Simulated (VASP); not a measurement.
These are LDA (Ceperley-Alder, Perdew-Zunger), VASP's LDA PAW potentials (set 64) (plane waves; VASP) values and carry that method's errors.

VASP input:

**KPOINTS**
```
Automatic mesh
0
Gamma
8 8 8
0 0 0
```

### INCAR
```
# general
SYSTEM  = KBr
PREC    = Accurate
ENCUT   = 500
LREAL   = .FALSE.
LASPH   = .TRUE.

# electronic loop
EDIFF   = 1E-6
NELM    = 100
ALGO    = Normal
LMAXMIX = 4

# smearing
ISMEAR  = 0
SIGMA   = 0.05

# ions
IBRION  = 2
NSW     = 40
ISIF    = 3
EDIFFG  = -0.02
PSTRESS = 200

# output
LWAVE   = .FALSE.
LCHARG  = .FALSE.
```

File POSCAR:
```
KBr
1
    0.0000000000     2.8090898376     2.8090898376
    2.8090898376     0.0000000000     2.8090898376
    2.8090898376     2.8090898376     0.0000000000
K Br
1 1
Direct
  1.0000000000   1.0000000000   0.0000000000
  0.5000000000   0.5000000000   0.5000000000
```

POTCAR, in this order: K_sv Br (LDA.64 set). Program: vasp_std.

Task: Predict the energy per atom (σ→0), band gap (on the k-mesh).

Result: 
The energy per atom (σ→0) is -2.973 eV/atom and the band gap (on the k-mesh) is 4.34 eV.

OSZICAR:
```
...
DAV:   7    -0.594912198331E+01    0.17631E-01   -0.15619E-01   904   0.263E+00    0.142E+00
DAV:   8    -0.594593898942E+01    0.31830E-02   -0.26596E-02   848   0.154E+00    0.201E-01
DAV:   9    -0.594599913258E+01   -0.60143E-04   -0.85734E-04   928   0.246E-01    0.996E-02
DAV:  10    -0.594601253996E+01   -0.13407E-04   -0.20950E-04   864   0.155E-01    0.900E-02
DAV:  11    -0.594599794047E+01    0.14599E-04   -0.41676E-05   900   0.644E-02    0.222E-02
DAV:  12    -0.594599679666E+01    0.11438E-05   -0.11045E-05   984   0.323E-02    0.143E-03
DAV:  13    -0.594599686476E+01   -0.68097E-07   -0.69710E-07   592   0.892E-03
   1 F= -.41190588E+00 E0= -.41190588E+00  d E =-.411906E+00
```

The compound is KBr held in the rock salt structure, which is hypothetical at this pressure: real KBr takes the CsCl structure there. It was relaxed first under an external pressure of 20 GPa.
